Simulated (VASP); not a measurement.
Mg2TeS, 8 atoms in the cell. The typed cell holds 8 atoms: a = 8.674 Å, b = 4.312 Å, c = 7.030 Å, α = 89.43°, β = 90.19°, γ = 120.47°. The cell was built by a generator and needn't be a form met in nature.

| Item | Value |
| --- | --- |
| Program | VASP 6.6.1 |
| Task | relaxation of cell and atoms |
| Functional | PBE |
| Potentials or basis | VASP PAW PBE potentials, release 64 (Mg, Te, S) |
| Cutoff | 520 eV |
| k mesh | 5 × 5 × 3 |
| Occupations | gaussian, width 0.05 eV |
| Spin | no spin polarisation |
| Further INCAR settings | PREC = Normal; LREAL = Auto; ALGO = Fast; EDIFF = 1e-05; ISYM = 0; IBRION = 2; EDIFFG = -0.03; NSW = 110; ISIF = 3 |

Potentials or basis: VASP PAW PBE potentials, release 64 (Mg, Te, S).

The run is started by

```sh
$ cat potpaw_PBE.64/Mg/POTCAR potpaw_PBE.64/Te/POTCAR potpaw_PBE.64/S/POTCAR > POTCAR
$ mpirun -np 2 vasp_std > vasp.out
```

Hardware: 2 MPI ranks on Intel(R) Xeon(R) 6975P-C (Granite Rapids) (shared host).

Problem. How long does it take, and how much memory?

Solution. Wall time 3 min on 2 MPI ranks on Intel(R) Xeon(R) 6975P-C (Granite Rapids) (shared host), peak memory 0.28 GiB a rank. Counts: scf iterations 133, k points 38, ion steps 22.
